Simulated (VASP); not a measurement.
# LaAg (P6_3/mmc) in VASP: notebook

Runs on LaAg. Level: r2SCAN. Tasks: single point.

Program: VASP 6.6.1. These are calculated values, not measurements. Logs are shortened: lines on timing, memory, paths and dates and some standing lists are left out, and cuts for length are marked.

## Step 1: The cell of the first run

The structure is hexagonal, space group P6_3/mmc (No. 194). Conventional cell: a = 5.283 Å, b = 5.283 Å, c = 6.181 Å, α = 90.00°, β = 90.00°, γ = 120.00°. Within 4.0 Å of La (site symmetry -6m2) lie 5 Ag at 3.05 to 3.09 Å. Within 4.0 Å of Ag (site symmetry -6m2) lie 5 La at 3.05 to 3.09 Å.

## Step 2: Single point, r2SCAN

POSCAR reads:

```
LaAg
1.0
    5.2827401823      0.0000000000      0.0000000000
   -2.6413700912      4.5749871995      0.0000000000
    0.0000000000      0.0000000000      6.1810509226
La Ag
2 2
Direct
    0.3333333333      0.6666666667     -0.0624953012
    0.6666666667      0.3333333333      0.4375046988
    0.3333333333      0.6666666667      0.4374953012
    0.6666666667      0.3333333333      0.9374953012
```

INCAR.step1 reads:

```
SYSTEM = LaAg
PREC = Accurate
ENCUT = 520
ISMEAR = -1
SIGMA = 0.1
LREAL = .FALSE.
LASPH = .TRUE.
NELM = 80
NBANDS = 30
GGA = PE
ALGO = Normal
EDIFF = 1E-4
LWAVE = .TRUE.
LCHARG = .FALSE.
```

INCAR.step2 reads:

```
SYSTEM = LaAg
PREC = Accurate
ENCUT = 520
EDIFF = 1E-7
ISMEAR = -1
SIGMA = 0.1
LREAL = .FALSE.
LASPH = .TRUE.
NELM = 80
ALGO = Normal
ISIF = 2
LWAVE = .FALSE.
LCHARG = .FALSE.
METAGGA = R2SCAN
LMIXTAU = .TRUE.
NBANDS = 30
ISTART = 1
```

KPOINTS reads:

```
regular mesh
0
G
  6 6 3
  0 0 0
```

Potentials or basis: VASP PAW PBE potentials, release 64 (La, Ag).

On the command line:

```sh
> cat potpaw_PBE.64/La/POTCAR potpaw_PBE.64/Ag/POTCAR > POTCAR
> cp INCAR.step1 INCAR
> mpirun -np 1 vasp_std > vasp.out
> cp INCAR.step2 INCAR
> mpirun -np 1 vasp_std > vasp.out
```

OUTCAR:

```text
SYSTEM = LaAg
   PREC = Accurate
   ENCUT = 520
   EDIFF = 1E-7
   ISMEAR = -1
   LREAL = .FALSE.
   LASPH = .TRUE.
   NELM = 80
   ISIF = 2
   METAGGA = R2SCAN
   ISTART = 1

 ion  position               nearest neighbor table
   1  0.333  0.667  0.938-   4 3.05   4 3.05   4 3.05   3 3.09   3 3.09
   2  0.667  0.333  0.438-   3 3.05   3 3.05   3 3.05   4 3.09   4 3.09
   3  0.333  0.667  0.437-   2 3.05   2 3.05   2 3.05   1 3.09   1 3.09
   4  0.667  0.333  0.937-   1 3.05   1 3.05   1 3.05   2 3.09   2 3.09

  LATTYP: Found a hexagonal cell.
 ALAT       =     5.2827401823
 C/A-ratio  =     1.1700463603

  Lattice vectors:

 A1 = (   5.2827401823,   0.0000000000,   0.0000000000)
 A2 = (  -2.6413700912,   4.5749871995,   0.0000000000)
 A3 = (   0.0000000000,   0.0000000000,   6.1810509226)

Analysis of symmetry for initial positions (statically):
=====================================================================
 Subroutine PRICEL returns:
 Original cell was already a primitive cell.

 Routine SETGRP: Setting up the symmetry group for a
 hexagonal supercell.

 Subroutine GETGRP returns: Found 12 space group operations
 (whereof  6 operations were pure point group operations)
 out of a pool of 24 trial point group operations.

The static configuration has the point symmetry C_3v.
 The point group associated with its full space group is C_6v.

Analysis of symmetry for dynamics (positions and initial velocities):
=====================================================================
 Subroutine PRICEL returns:
 Original cell was already a primitive cell.

 Routine SETGRP: Setting up the symmetry group for a
 hexagonal supercell.

 Subroutine GETGRP returns: Found 12 space group operations
 (whereof  6 operations were pure point group operations)
 out of a pool of 24 trial point group operations.

The dynamic configuration has the point symmetry C_3v.
 The point group associated with its full space group is C_6v.

 Subroutine INISYM returns: Found 12 space group operations
 (whereof  6 operations are pure point group operations),
 and found     1 'primitive' translations

----------------------------------------------------------------------------------------

                                     Primitive cell

  volume of cell :     149.3865

  direct lattice vectors                    reciprocal lattice vectors
     5.282740182  0.000000000  0.000000000     0.189295700  0.109289923  0.000000000
    -2.641370091  4.574987199  0.000000000     0.000000000  0.218579847  0.000000000
     0.000000000  0.000000000  6.181050923     0.000000000  0.000000000  0.161784786

  length of vectors
     5.282740182  5.282740182  6.181050923     0.218579847  0.218579847  0.161784786

  position of ions in fractional coordinates (direct lattice)
     0.333333333  0.666666667  0.937504699
     0.666666667  0.333333333  0.437504699
     0.333333333  0.666666667  0.437495301
     0.666666667  0.333333333  0.937495301

  ion indices of the primitive-cell ions
   primitive index   ion index
                 1           1
                 2           2
                 3           3
                 4           4

----------------------------------------------------------------------------------------

 KPOINTS: regular mesh

Automatic generation of k-mesh.
 Grid dimensions read from file:
 generate k-points for:    6    6    3

 Generating k-lattice:

  Cartesian coordinates                     Fractional coordinates (reciprocal lattice)
     0.031549283  0.018214987  0.000000000     0.166666667  0.000000000  0.000000000
     0.000000000  0.036429974  0.000000000     0.000000000  0.166666667  0.000000000
     0.000000000  0.000000000  0.053928262     0.000000000  0.000000000  0.333333333

  Length of vectors
     0.036429974  0.036429974  0.053928262

  Shift w.r.t. Gamma in fractional coordinates (k-lattice)
     0.000000000  0.000000000  0.000000000

 Subroutine IBZKPT returns following result:
 ===========================================

 Found     14 irreducible k-points:

 Following reciprocal coordinates:
            Coordinates               Weight
  0.000000  0.000000  0.000000      1.000000
  0.166667  0.000000  0.000000      6.000000
  0.333333  0.000000  0.000000      6.000000
  0.500000  0.000000  0.000000      3.000000
  0.166667  0.166667  0.000000      6.000000
  0.333333  0.166667  0.000000     12.000000
  0.333333  0.333333  0.000000      2.000000
  0.000000  0.000000  0.333333      2.000000
  0.166667  0.000000  0.333333     12.000000
  0.333333  0.000000  0.333333     12.000000
  0.500000  0.000000  0.333333      6.000000
  0.166667  0.166667  0.333333     12.000000
  0.333333  0.166667  0.333333     24.000000
  0.333333  0.333333  0.333333      4.000000
   k-points           NKPTS =     14   k-points in BZ     NKDIM =     14   number of bands    NBANDS=     30
   number of dos      NEDOS =    301   number of ions     NIONS =      4
[... 34 lines left out ...]
   IMIX   =      4    mixing-type and parameters
     AMIX     =   0.40;   BMIX     =  1.00
     AMIX_MAG =   1.60;   BMIX_MAG =  1.00
  volume/ion in A,a.u.               =      37.35       252.03
  Fermi-wavevector in a.u.,A,eV,Ry     =   1.089236  2.058357 16.142423  1.186435
  Thomas-Fermi vector in A             =   2.225435
   LORBIT       =      0    0 simple, 1 ext, 2 COOP (PROOUT), +10 PAW based schemes
   METAGGA = R2SCAN    functional components
   LHFCALC =     F    Hartree Fock is set to
   AEXX    =    0.0000 exact exchange contribution
   IVDW    =     0    specifies the selected vdW correction
   LEPSILON=     F    determine dielectric tensor
   LRPA    =     F    only Hartree local field effects (RPA)
 non-spin polarized calculation
  energy-cutoff  :      520.00
  volume of cell :      149.39
 maximum number of plane-waves:      4050
 NGX is ok and might be reduce to    40
   NGX = 19   NGY = 19   NGZ = 23

 number of electron      44.0000006 magnetization

 Free energy of the ion-electron system (eV)
  ---------------------------------------------------
  ext. energy  EPLUGINS =         0.00000000
  ---------------------------------------------------
  free energy    TOTEN  =      -101.54638721 eV

  energy without entropy =     -101.41953416  energy(sigma->0) =     -101.48296068

 E-fermi :   5.3740     XC(G=0):  -9.2681

 val. band max:        5.3680618030   @ k =   0.1667   0.0000   0.3333
 cond. band min:       5.5349237537   @ k =   0.1667   0.0000   0.0000
 fundamental gap:      0.1668619507
 Fermi energy:         5.3740232240

 k-point     1 :       0.0000    0.0000    0.0000
  band No.  band energies     occupation
      1     -29.4180      2.00000
      2     -29.3843      2.00000
      3     -12.8172      2.00000
      4     -12.6926      2.00000
      5     -12.6926      2.00000
      6     -12.5853      2.00000
[... 22 lines left out ...]
     29       6.6451      0.00001
     30       6.7949      0.00000

 k-point     2 :       0.1667    0.0000    0.0000
  band No.  band energies     occupation
      1     -29.4155      2.00000
      2     -29.3857      2.00000
      3     -12.8007      2.00000
      4     -12.6985      2.00000
      5     -12.6977      2.00000
      6     -12.5993      2.00000
[... 22 lines left out ...]
     29       6.7379      0.00000
     30       6.7954      0.00000

 k-point     3 :       0.3333    0.0000    0.0000
  band No.  band energies     occupation
      1     -29.4093      2.00000
      2     -29.3899      2.00000
      3     -12.7582      2.00000
      4     -12.7098      2.00000
      5     -12.7066      2.00000
      6     -12.6271      2.00000
[... 22 lines left out ...]
     29       6.8244      0.00000
     30       6.8258      0.00000

 k-point     4 :       0.5000    0.0000    0.0000
  band No.  band energies     occupation
      1     -29.4047      2.00000
      2     -29.3935      2.00000
      3     -12.7240      2.00000
      4     -12.7153      2.00000
      5     -12.7106      2.00000
      6     -12.6410      2.00000
[... 286 lines left out ...]
     29       6.7967      0.00000
     30       6.8368      0.00000

 k-point    13 :       0.3333    0.1667    0.3333
  band No.  band energies     occupation
      1     -29.4011      2.00000
      2     -29.3954      2.00000
      3     -12.8105      2.00000
      4     -12.7739      2.00000
      5     -12.6837      2.00000
      6     -12.6073      2.00000
[... 22 lines left out ...]
     29       6.8120      0.00000
     30       6.8649      0.00000

 k-point    14 :       0.3333    0.3333    0.3333
  band No.  band energies     occupation
      1     -29.3980      2.00000
      2     -29.3980      2.00000
      3     -12.7972      2.00000
      4     -12.7972      2.00000
      5     -12.6923      2.00000
      6     -12.6097      2.00000
[... 22 lines left out ...]
     29       6.8251      0.00000
     30       6.8809      0.00000

------------------------ aborting loop because EDIFF is reached ----------------------------------------

  FORCE on cell =-STRESS in cart. coord.  units (eV):
  Direction    XX          YY          ZZ          XY          YZ          ZX
  --------------------------------------------------------------------------------------
  -------------------------------------------------------------------------------------
  Total       -0.0648382     -0.0648382     -0.0520519      0.0000000     -0.0000000      0.0000000
  in kB       -0.6953928     -0.6953928     -0.5582590      0.0000000     -0.0000000      0.0000000
  external PRESSURE =      -0.6496816 kB  Pullay stress =       0.0000000 kB

 VOLUME and BASIS-vectors are now :
 -----------------------------------------------------------------------------
  energy-cutoff  :      520.00
  volume of cell :      149.39
      direct lattice vectors                 reciprocal lattice vectors
     5.282740182  0.000000000  0.000000000     0.189295700  0.109289923  0.000000000
    -2.641370091  4.574987199  0.000000000     0.000000000  0.218579847  0.000000000
     0.000000000  0.000000000  6.181050923     0.000000000  0.000000000  0.161784786

 POSITION                                       TOTAL-FORCE (eV/Angst)
 -----------------------------------------------------------------------------------
     -0.00000      3.04999      5.79476        -0.000000      0.000000     -0.000186
      2.64137      1.52500      2.70424         0.000000     -0.000000     -0.000186
     -0.00000      3.04999      2.70418        -0.000000     -0.000000      0.000186
      2.64137      1.52500      5.79471        -0.000000      0.000000      0.000186
 -----------------------------------------------------------------------------------
    total drift:                               -0.000000      0.000000      0.000033

  FREE ENERGIE OF THE ION-ELECTRON SYSTEM (eV)
  ---------------------------------------------------
  free  energy   TOTEN  =      -101.5463872066 eV

  energy  without entropy=     -101.4195341558  energy(sigma->0) =     -101.48296068
```

Run time: 4.4 min. Hardware: 1 thread of Intel Xeon Platinum 8488C (Sapphire Rapids), shared host; peak memory 0.32 GiB.

What came out:

```
Free energy            : -101.5464 eV
Pressure               : -0.1 GPa
Band gap on the k mesh : zero (bands 22 and 23 overlap by 0.68 eV)
```

Levels at points of the mesh, in eV from the Fermi level:
| k point | band 19 | band 20 | band 21 | band 22 | band 23 | band 24 | band 25 | band 26 |
| --- | --- | --- | --- | --- | --- | --- | --- | --- |
| (0.00, 0.00, 0.00) | -4.75 | -3.22 | -0.09 | -0.09 | 0.23 | 0.23 | 0.83 | 1.23 |
| (0.50, 0.00, 0.00) | -3.50 | -2.90 | -0.85 | 0.34 | 0.74 | 0.80 | 1.00 | 1.10 |

Caveat: the PAW data sets were made with another functional, which shifts forces and pressure a little; spin-orbit coupling is left out, which moves the levels of the heavy elements.

## Step 3: Single point, r2SCAN

This run uses another cell than the first one, of 36.97 Å³/atom.

POSCAR reads:

```
LaAg
1.0
    5.2650720230      0.0000000000      0.0000000000
   -2.6325360115      4.5596861246      0.0000000000
    0.0000000000      0.0000000000      6.1603783571
La Ag
2 2
Direct
    0.3333333333      0.6666666667     -0.0624953012
    0.6666666667      0.3333333333      0.4375046988
    0.3333333333      0.6666666667      0.4374953012
    0.6666666667      0.3333333333      0.9374953012
```

INCAR.step1 reads:

```
SYSTEM = LaAg
PREC = Accurate ; ENCUT = 520
ISMEAR = -1 ; SIGMA = 0.1
LREAL = .False. ; LASPH = .True.
NELM = 60 ; NBANDS = 30
GGA = PE ; ALGO = Normal
EDIFF = 1E-4 ; LWAVE = .True.
LCHARG = .False.
```

INCAR.step2 reads:

```
SYSTEM = LaAg
PREC = Accurate ; ENCUT = 520
EDIFF = 1E-7 ; ISMEAR = -1
SIGMA = 0.1 ; LREAL = .False.
LASPH = .True. ; NELM = 60
ALGO = Normal ; ISIF = 2
LWAVE = .False. ; LCHARG = .False.
METAGGA = R2SCAN ; LMIXTAU = .True.
NBANDS = 30 ; ISTART = 1
```

KPOINTS reads:

```
Automatic mesh
0
Gamma
  5 5 4
  0 0 0
```

Potentials or basis: VASP PAW PBE potentials, release 64 (La, Ag).

On the command line:

```sh
> cat potpaw_PBE.64/La/POTCAR potpaw_PBE.64/Ag/POTCAR > POTCAR
> cp INCAR.step1 INCAR
> mpirun -np 1 vasp_std > vasp.out
> cp INCAR.step2 INCAR
> mpirun -np 1 vasp_std > vasp.out
```

Wall time 4.1 min (1 thread of Intel Xeon Platinum 8488C (Sapphire Rapids), shared host); peak memory 0.33 GiB.

It converged, with:

| Quantity | Value |
| --- | --- |
| Free energy | -101.5311 eV |
| Pressure | 0.3 GPa |
| Band gap on the k mesh | zero (bands 22 and 23 overlap by 0.87 eV) |

Stress tensor (GPa, compression positive):
```
0.15 0.00 0.00
0.00 0.15 0.00
0.00 0.00 0.68
```

Levels at points of the mesh, in eV from the Fermi level:
| k point | band 20 | band 21 | band 22 | band 23 | band 24 | band 25 |
| --- | --- | --- | --- | --- | --- | --- |
| (0.00, 0.00, 0.00) | -3.18 | -0.04 | -0.04 | 0.29 | 0.29 | 0.92 |
| (0.00, 0.00, 0.50) | -3.40 | -0.33 | -0.33 | -0.33 | -0.33 | -0.06 |

Caveat: the PAW data sets were made with another functional, which shifts forces and pressure a little; spin-orbit coupling is left out, which moves the levels of the heavy elements.

## Step 4: Single point, r2SCAN

POSCAR reads:

```
LaAg
1.0
    5.2827401823      0.0000000000      0.0000000000
   -2.6413700912      4.5749871995      0.0000000000
    0.0000000000      0.0000000000      6.1810509226
La Ag
2 2
Direct
    0.3333333333      0.6666666667     -0.0624953012
    0.6666666667      0.3333333333      0.4375046988
    0.3333333333      0.6666666667      0.4374953012
    0.6666666667      0.3333333333      0.9374953012
```

INCAR.step1 reads:

```
  PREC = Accurate
  ENCUT = 520
  ISMEAR = -1
  SIGMA = 0.1
  LREAL = False
  LASPH = True
  NELM = 80
  NBANDS = 30
  GGA = PE
  ALGO = Normal
  EDIFF = 1E-4
  LWAVE = True
  LCHARG = False
```

INCAR.step2 reads:

```
  PREC = Accurate
  ENCUT = 520
  EDIFF = 1E-6
  ISMEAR = -1
  SIGMA = 0.1
  LREAL = False
  LASPH = True
  NELM = 80
  ALGO = Normal
  ISIF = 2
  LWAVE = False
  LCHARG = False
  METAGGA = R2SCAN
  LMIXTAU = True
  NBANDS = 30
  ISTART = 1
```

KPOINTS reads:

```
regular mesh
0
Gamma
  5 5 4
```

On the command line:

```sh
> cat potpaw_PBE.64/La/POTCAR potpaw_PBE.64/Ag/POTCAR > POTCAR
> cp INCAR.step1 INCAR
> mpirun -np 1 vasp_std > vasp.out
> cp INCAR.step2 INCAR
> mpirun -np 1 vasp_std > vasp.out
```

Wall time 4.9 min (1 thread of Intel Xeon Platinum 8488C (Sapphire Rapids), shared host); peak memory 0.32 GiB.

It converged, with:

| Quantity | Value |
| --- | --- |
| Free energy | -101.5327 eV |
| Pressure | 0.0 GPa |
| Band gap on the k mesh | zero (bands 22 and 23 overlap by 0.85 eV) |

Stress tensor (GPa, compression positive):
```
-0.20  0.00  0.00
 0.00 -0.20  0.00
 0.00  0.00  0.27
```

Levels at points of the mesh, in eV from the Fermi level:
| k point | band 20 | band 21 | band 22 | band 23 | band 24 | band 25 |
| --- | --- | --- | --- | --- | --- | --- |
| (0.00, 0.00, 0.00) | -3.16 | -0.04 | -0.04 | 0.29 | 0.29 | 0.89 |
| (0.00, 0.00, 0.50) | -3.39 | -0.33 | -0.33 | -0.33 | -0.33 | -0.06 |

Caveat: the PAW data sets were made with another functional, which shifts forces and pressure a little; spin-orbit coupling is left out, which moves the levels of the heavy elements.

## Step 5: Single point, r2SCAN

This run uses another cell than the first one, of 37.72 Å³/atom.

POSCAR reads:

```
LaAg
1.0
    5.3002909431      0.0000000000      0.0000000000
   -2.6501454715      4.5901866041      0.0000000000
    0.0000000000      0.0000000000      6.2015861263
La Ag
2 2
Direct
    0.3333333333      0.6666666667     -0.0624953012
    0.6666666667      0.3333333333      0.4375046988
    0.3333333333      0.6666666667      0.4374953012
    0.6666666667      0.3333333333      0.9374953012
```

INCAR.step1 reads:

```
SYSTEM = LaAg
PREC = Accurate ; ENCUT = 520
ISMEAR = -1 ; SIGMA = 0.1
LREAL = .FALSE. ; LASPH = .TRUE.
NELM = 60 ; NBANDS = 30
GGA = PE ; ALGO = Normal
EDIFF = 1E-4 ; LWAVE = .TRUE.
LCHARG = .FALSE.
```

INCAR.step2 reads:

```
SYSTEM = LaAg
PREC = Accurate ; ENCUT = 520
EDIFF = 1E-7 ; ISMEAR = -1
SIGMA = 0.1 ; LREAL = .FALSE.
LASPH = .TRUE. ; NELM = 60
ALGO = Normal ; ISIF = 2
LWAVE = .FALSE. ; LCHARG = .TRUE.
METAGGA = R2SCAN ; LMIXTAU = .TRUE.
LELF = .TRUE. ; LVHAR = .TRUE.
NBANDS = 30 ; ISTART = 1
```

KPOINTS reads:

```
Automatic mesh
0
G
  5 5 4
  0 0 0
```

On the command line:

```sh
> cat potpaw_PBE.64/La/POTCAR potpaw_PBE.64/Ag/POTCAR > POTCAR
> cp INCAR.step1 INCAR
> mpirun -np 1 vasp_std > vasp.out
> cp INCAR.step2 INCAR
> mpirun -np 1 vasp_std > vasp.out
```

Run time: 5.7 min. Hardware: 1 thread of Intel Xeon Platinum 8488C (Sapphire Rapids), shared host; peak memory 0.32 GiB.

The run converged. Its results:

```yaml
Free_energy: -101.5309 eV
Pressure: -0.4 GPa
Band_gap_on_the_k_mesh: zero (bands 22 and 23 overlap by 0.84 eV)
```

Stress tensor (GPa, compression positive):
```
-0.53  0.00  0.00
 0.00 -0.53  0.00
 0.00  0.00 -0.12
```

Levels at points of the mesh, in eV from the Fermi level:
```tsv
k point	band 18	band 19	band 20	band 21	band 22	band 23	band 24	band 25	band 26	band 27
(0.00, 0.00, 0.00)	-5.38	-4.68	-3.15	-0.03	-0.03	0.28	0.28	0.87	1.27	1.28
(0.00, 0.00, 0.50)	-5.38	-3.39	-3.39	-0.32	-0.32	-0.32	-0.32	-0.06	-0.06	1.41
```

Caveat: the PAW data sets were made with another functional, which shifts forces and pressure a little; spin-orbit coupling is left out, which moves the levels of the heavy elements.

## Step 6: Summary

| cell | k mesh | gap on the mesh (eV) | pressure (GPa) |
| --- | --- | --- | --- |
| a = 5.283, b = 5.283, c = 6.181 Å, angles 90.0, 90.0, 120.0°, 4 atoms | 6 × 6 × 3 | none | -0.1 |
| a = 5.265, b = 5.265, c = 6.160 Å, angles 90.0, 90.0, 120.0°, 4 atoms | 5 × 5 × 4 | none | 0.3 |
| a = 5.283, b = 5.283, c = 6.181 Å, angles 90.0, 90.0, 120.0°, 4 atoms | 5 × 5 × 4 | none | 0.0 |
| a = 5.300, b = 5.300, c = 6.202 Å, angles 90.0, 90.0, 120.0°, 4 atoms | 5 × 5 × 4 | none | -0.4 |

Alike in all rows: task single point; level r2SCAN; potentials or basis VASP PAW PBE potentials, release 64 (La, Ag); no spin polarisation; cutoff (eV) 520; smearing fermi-dirac 0.1 eV.

Caveats: the PAW data sets were made with another functional, which shifts forces and pressure a little; spin-orbit coupling is left out, which moves the levels of the heavy elements.

Absolute energies hang on the potentials; compare differences alone.

The gap in the log of VASP goes by the Fermi energy; the results here count the filled bands.